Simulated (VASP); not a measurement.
These are r2SCAN meta-GGA, VASP's PBE PAW potentials (set 64) (plane waves; VASP) values and carry that method's errors.

VASP ran on this input.

POSCAR:
```
MoSe2
1.0
  1.6344069909  -2.8308763619   0.0000000000
  1.6344069909   2.8308763619   0.0000000000
  0.0000000000   0.0000000000  12.9360261486
Mo Se
2 4
Cart
  1.6344069909   0.9436273412   3.2340065371
  1.6344069909  -0.9436273412   9.7020196114
  1.6344069909   0.9436273412  11.3694754958
  1.6344069909  -0.9436273412   4.9014624215
  1.6344069909  -0.9436273412   1.5665506528
  1.6344069909   0.9436273412   8.0345637271
```

INCAR:
```
SYSTEM = MoSe2
PREC = Accurate
ENCUT = 400
EDIFF = 1E-6
NELM = 100
ALGO = Normal
LREAL = .FALSE.
LASPH = .TRUE.
ISMEAR = 0
SIGMA = 0.05
METAGGA = R2SCAN
LMIXTAU = .TRUE.
LMAXMIX = 4
LWAVE = .FALSE.
LCHARG = .FALSE.
IBRION = 2
ISIF = 3
NSW = 60
EDIFFG = -0.02
```

### KPOINTS
```
Automatic
0
gamma
 7 7 2
```

POTCAR, in this order: Mo_sv Se (PBE.64 set). Program: vasp_std.

The resulting files:

File OSZICAR:
```
...
DAV:   1    -0.113893239964E+03   -0.58749E-01   -0.25664E+00  1022   0.110E+01    0.137E+00
DAV:   2    -0.113850785175E+03    0.42455E-01   -0.14283E-01  1069   0.239E+00    0.583E-01
DAV:   3    -0.113848387529E+03    0.23976E-02   -0.19965E-02  1125   0.879E-01    0.333E-01
DAV:   4    -0.113847190245E+03    0.11973E-02   -0.58168E-03  1070   0.466E-01    0.196E-01
DAV:   5    -0.113848297205E+03   -0.11070E-02   -0.23514E-03  1055   0.375E-01    0.486E-02
DAV:   6    -0.113848241927E+03    0.55278E-04   -0.23828E-03  1188   0.335E-01    0.455E-02
DAV:   7    -0.113848917438E+03   -0.67551E-03   -0.76831E-04  1212   0.182E-01    0.838E-03
DAV:   8    -0.113848926280E+03   -0.88427E-05   -0.20906E-05  1121   0.271E-02    0.552E-03
DAV:   9    -0.113848932978E+03   -0.66980E-05   -0.77945E-06  1140   0.171E-02    0.282E-03
DAV:  10    -0.113848933845E+03   -0.86654E-06   -0.65810E-07   580   0.555E-03
   4 F= -.11384893E+03 E0= -.11384893E+03  d E =-.144424E-01
       N       E                     dE             d eps       ncg     rms          rms(c)
DAV:   1    -0.113849235261E+03   -0.30228E-03   -0.12536E-02  1022   0.772E-01    0.963E-02
DAV:   2    -0.113849017080E+03    0.21818E-03   -0.68499E-04  1055   0.164E-01    0.407E-02
DAV:   3    -0.113849004292E+03    0.12789E-04   -0.96772E-05  1118   0.616E-02    0.240E-02
DAV:   4    -0.113849000442E+03    0.38498E-05   -0.30533E-05  1099   0.336E-02    0.122E-02
DAV:   5    -0.113849009044E+03   -0.86020E-05   -0.17869E-05  1064   0.317E-02    0.394E-03
DAV:   6    -0.113849013098E+03   -0.40541E-05   -0.97783E-06  1174   0.212E-02    0.243E-03
DAV:   7    -0.113849014590E+03   -0.14922E-05   -0.12482E-06   566   0.751E-03    0.622E-04
DAV:   8    -0.113849014767E+03   -0.17710E-06   -0.24043E-07   496   0.274E-03
   5 F= -.11384901E+03 E0= -.11384901E+03  d E =-.145233E-01
       N       E                     dE             d eps       ncg     rms          rms(c)
DAV:   1    -0.113865861826E+03   -0.16847E-01   -0.60219E-01   999   0.496E+00    0.744E-01
DAV:   2    -0.113855995188E+03    0.98666E-02   -0.93120E-02  1158   0.183E+00    0.389E-01
DAV:   3    -0.113853668359E+03    0.23268E-02   -0.12662E-02  1111   0.530E-01    0.148E-01
DAV:   4    -0.113853573765E+03    0.94594E-04   -0.29538E-03  1027   0.307E-01    0.690E-02
DAV:   5    -0.113853667572E+03   -0.93807E-04   -0.59169E-04  1097   0.152E-01    0.372E-02
DAV:   6    -0.113853870194E+03   -0.20262E-03   -0.50797E-04  1038   0.133E-01    0.141E-02
DAV:   7    -0.113853975369E+03   -0.10518E-03   -0.98694E-05  1052   0.648E-02    0.297E-03
DAV:   8    -0.113853983151E+03   -0.77822E-05   -0.70910E-06  1085   0.191E-02    0.216E-03
DAV:   9    -0.113853986017E+03   -0.28658E-05   -0.11786E-06   580   0.761E-03    0.956E-04
DAV:  10    -0.113853986101E+03   -0.83563E-07   -0.27331E-07   517   0.373E-03
   6 F= -.11385399E+03 E0= -.11385399E+03  d E =-.497133E-02
       N       E                     dE             d eps       ncg     rms          rms(c)
DAV:   1    -0.113970456697E+03   -0.11647E+00   -0.53731E+00   999   0.148E+01    0.224E+00
DAV:   2    -0.113884442131E+03    0.86015E-01   -0.85832E-01  1158   0.557E+00    0.118E+00
DAV:   3    -0.113861647789E+03    0.22794E-01   -0.11709E-01  1095   0.160E+00    0.447E-01
DAV:   4    -0.113860908755E+03    0.73903E-03   -0.27262E-02  1034   0.908E-01    0.199E-01
DAV:   5    -0.113862013423E+03   -0.11047E-02   -0.49872E-03  1106   0.433E-01    0.114E-01
DAV:   6    -0.113863471698E+03   -0.14583E-02   -0.45218E-03  1055   0.393E-01    0.453E-02
DAV:   7    -0.113864621358E+03   -0.11497E-02   -0.97803E-04  1082   0.202E-01    0.995E-03
DAV:   8    -0.113864706294E+03   -0.84936E-04   -0.61972E-05  1215   0.559E-02    0.691E-03
DAV:   9    -0.113864731603E+03   -0.25309E-04   -0.11276E-05  1160   0.239E-02    0.356E-03
DAV:  10    -0.113864736504E+03   -0.49004E-05   -0.33551E-06   927   0.129E-02    0.103E-03
DAV:  11    -0.113864739360E+03   -0.28569E-05   -0.12937E-06   580   0.811E-03    0.792E-04
DAV:  12    -0.113864738873E+03    0.48706E-06   -0.22278E-07   503   0.330E-03
   7 F= -.11386474E+03 E0= -.11386474E+03  d E =-.157241E-01
       N       E                     dE             d eps       ncg     rms          rms(c)
DAV:   1    -0.114283443253E+03   -0.41870E+00   -0.21077E+01   999   0.293E+01    0.448E+00
DAV:   2    -0.113958292972E+03    0.32515E+00   -0.36842E+00  1173   0.113E+01    0.240E+00
DAV:   3    -0.113858577367E+03    0.99716E-01   -0.47304E-01  1094   0.325E+00    0.901E-01
DAV:   4    -0.113855839835E+03    0.27375E-02   -0.10974E-01  1041   0.174E+00    0.377E-01
DAV:   5    -0.113860670418E+03   -0.48306E-02   -0.17799E-02  1085   0.808E-01    0.227E-01
DAV:   6    -0.113865726006E+03   -0.50556E-02   -0.15951E-02  1055   0.741E-01    0.953E-02
DAV:   7    -0.113870502163E+03   -0.47762E-02   -0.38419E-03  1076   0.401E-01    0.261E-02
DAV:   8    -0.113870961911E+03   -0.45975E-03   -0.26603E-04  1195   0.114E-01    0.153E-02
DAV:   9    -0.113871107860E+03   -0.14595E-03   -0.52348E-05  1138   0.519E-02    0.894E-03
DAV:  10    -0.113871156400E+03   -0.48540E-04   -0.20914E-05   969   0.320E-02    0.235E-03
DAV:  11    -0.113871174209E+03   -0.17809E-04   -0.89445E-06   906   0.211E-02    0.177E-03
DAV:  12    -0.113871174887E+03   -0.67754E-06   -0.10711E-06   678   0.745E-03
   8 F= -.11387117E+03 E0= -.11387117E+03  d E =-.221601E-01
       N       E                     dE             d eps       ncg     rms          rms(c)
DAV:   1    -0.114004907792E+03   -0.13373E+00   -0.34670E+00  1013   0.146E+01    0.331E+00
DAV:   2    -0.113896264295E+03    0.10864E+00   -0.12102E+00  1132   0.646E+00    0.124E+00
DAV:   3    -0.113848042138E+03    0.48222E-01   -0.24611E-01  1118   0.213E+00    0.500E-01
DAV:   4    -0.113851573278E+03   -0.35311E-02   -0.33505E-02   992   0.105E+00    0.175E-01
DAV:   5    -0.113853578449E+03   -0.20052E-02   -0.52953E-03  1272   0.426E-01    0.144E-01
DAV:   6    -0.113858738593E+03   -0.51601E-02   -0.46488E-03  1094   0.377E-01    0.574E-02
DAV:   7    -0.113859159216E+03   -0.42062E-03   -0.80427E-04  1092   0.185E-01    0.251E-02
DAV:   8    -0.113859552301E+03   -0.39308E-03   -0.18700E-04  1071   0.929E-02    0.960E-03
DAV:   9    -0.113859648451E+03   -0.96150E-04   -0.55957E-05  1125   0.483E-02    0.379E-03
DAV:  10    -0.113859655317E+03   -0.68662E-05   -0.14595E-06   735   0.863E-03    0.323E-03
DAV:  11    -0.113859665601E+03   -0.10283E-04   -0.56682E-06   918   0.170E-02    0.347E-03
DAV:  12    -0.113859666984E+03   -0.13831E-05   -0.96470E-07   517   0.640E-03    0.154E-03
DAV:  13    -0.113859667447E+03   -0.46266E-06   -0.45493E-07   510   0.358E-03
   9 F= -.11385967E+03 E0= -.11385967E+03  d E =0.115074E-01
       N       E                     dE             d eps       ncg     rms          rms(c)
DAV:   1    -0.113977267566E+03   -0.11760E+00   -0.25898E+00  1027   0.126E+01    0.302E+00
DAV:   2    -0.113889086989E+03    0.88181E-01   -0.74714E-01  1118   0.525E+00    0.976E-01
DAV:   3    -0.113864485582E+03    0.24601E-01   -0.15662E-01  1109   0.169E+00    0.414E-01
DAV:   4    -0.113863568460E+03    0.91712E-03   -0.22010E-02  1043   0.912E-01    0.178E-01
DAV:   5    -0.113866988077E+03   -0.34196E-02   -0.32822E-03  1221   0.393E-01    0.152E-01
DAV:   6    -0.113870950565E+03   -0.39625E-02   -0.35069E-03  1133   0.355E-01    0.464E-02
DAV:   7    -0.113871094380E+03   -0.14381E-03   -0.58828E-04  1189   0.157E-01    0.181E-02
DAV:   8    -0.113871382055E+03   -0.28768E-03   -0.16327E-04  1068   0.873E-02    0.789E-03
DAV:   9    -0.113871437551E+03   -0.55496E-04   -0.34849E-05  1139   0.398E-02    0.275E-03
DAV:  10    -0.113871443439E+03   -0.58879E-05   -0.13532E-06   713   0.901E-03    0.210E-03
DAV:  11    -0.113871445362E+03   -0.19227E-05   -0.81084E-07   545   0.666E-03    0.148E-03
DAV:  12    -0.113871446301E+03   -0.93922E-06   -0.52659E-07   503   0.488E-03
  10 F= -.11387145E+03 E0= -.11387145E+03  d E =-.271415E-03
```

**OUTCAR**
```
------------------------ aborting loop because EDIFF is reached ----------------------------------------
  FORCE on cell =-STRESS in cart. coord.  units (eV):
  Direction    XX          YY          ZZ          XY          YZ          ZX
  --------------------------------------------------------------------------------------
  Total        0.0139583      0.0139583     -0.0097124      0.0000000      0.0000000      0.0000000
  in kB        0.1738561      0.1738561     -0.1209722      0.0000000      0.0000000      0.0000000
  external PRESSURE =       0.0755800 kB  Pullay stress =       0.0000000 kB
  volume of cell :      128.63
      direct lattice vectors                 reciprocal lattice vectors
     1.659252669 -2.873910358  0.000000000     0.301340483 -0.173978983 -0.000000000
     1.659252669  2.873910358 -0.000000000     0.301340483  0.173978983 -0.000000000
     0.000000000  0.000000000 13.487694232    -0.000000000  0.000000000  0.074141657
 POSITION                                       TOTAL-FORCE (eV/Angst)
 -----------------------------------------------------------------------------------
      1.65925      0.95797      3.37192        -0.000000     -0.000000      0.000000
      1.65925     -0.95797     10.11577         0.000000      0.000000      0.000000
      1.65925      0.95797     11.77127        -0.000000      0.000000      0.006560
      1.65925     -0.95797      5.02742         0.000000     -0.000000      0.006560
      1.65925     -0.95797      1.71642        -0.000000     -0.000000     -0.006560
      1.65925      0.95797      8.46027         0.000000      0.000000     -0.006560
 -----------------------------------------------------------------------------------
    total drift:                               -0.000230      0.001564     -0.000030
  FREE ENERGIE OF THE ION-ELECTRON SYSTEM (eV)
  ---------------------------------------------------
  free  energy   TOTEN  =      -113.8714463013 eV

  energy  without entropy=     -113.8714463013  energy(sigma->0) =     -113.87144630

 reached required accuracy - stopping structural energy minimisation
```
(Selected blocks of OUTCAR.)

File CONTCAR:
```
MoSe2
   1.00000000000000
     1.6592526693957463   -2.8739103580143062    0.0000000000000000
     1.6592526693957463    2.8739103580143062   -0.0000000000000000
     0.0000000000000000    0.0000000000000000   13.4876942324148228
  Mo              Se
     2     4
Direct
     0.3333330000000032    0.6666669999999968    0.2500000000000000
     0.6666669999999968    0.3333330000000032    0.7500000000000000
     0.3333330000000032    0.6666669999999968    0.8727415088207932
     0.6666669999999968    0.3333330000000032    0.3727415088207930
     0.6666669999999968    0.3333330000000032    0.1272584911792070
     0.3333330000000032    0.6666669999999968    0.6272584911792068
```

File OUTCAR:
```
 val. band max:        5.5150696577   @ k =   0.0000   0.0000   0.0000

 cond. band min:       6.7983387855   @ k =   0.1429   0.1429   0.0000


 Fermi energy:         5.7351150515

 k-point     1 :       0.0000    0.0000    0.0000
  band No.  band energies     occupation
      1     -57.5858      2.00000
      2     -57.5858      2.00000
      3     -31.0050      2.00000
      4     -31.0048      2.00000
      5     -30.8471      2.00000
      6     -30.8471      2.00000
      7     -30.8470      2.00000
      8     -30.8470      2.00000
      9      -9.7049      2.00000
     10      -9.5430      2.00000
     11      -8.6482      2.00000
     12      -8.3964      2.00000
     13      -0.8509      2.00000
     14      -0.0501      2.00000
     15       2.4376      2.00000
     16       2.8624      2.00000
     17       2.8624      2.00000
     18       2.8717      2.00000
     19       2.8717      2.00000
     20       3.8827      2.00000
     21       3.8828      2.00000
     22       3.9088      2.00000
     23       3.9089      2.00000
     24       4.3868      2.00000
     25       4.6424      2.00000
     26       5.5151      2.00000
     27       8.1515      0.00000
     28       8.1516      0.00000
     29       8.1889      0.00000
     30       8.1890      0.00000
     31       8.3642      0.00000

 k-point     2 :       0.1429    0.0000    0.0000
  band No.  band energies     occupation
      1     -57.5812      2.00000
      2     -57.5812      2.00000
      3     -30.9942      2.00000
      4     -30.9938      2.00000
      5     -30.8972      2.00000
      6     -30.8971      2.00000
      7     -30.8585      2.00000
      8     -30.8584      2.00000
      9      -9.4240      2.00000
     10      -9.2663      2.00000
     11      -8.4921      2.00000
     12      -8.2596      2.00000
     13      -0.5179      2.00000
     14       0.2720      2.00000
     15       2.0254      2.00000
     16       2.1963      2.00000
     17       2.2286      2.00000
...
```

Energy and stress use the plane-wave basis of the starting cell.

The compound is MoSe2 in the 2H layered structure. This run relaxes it. Symmetry was kept, so distortions that lower it aren't found. The start is the result of an earlier pass.
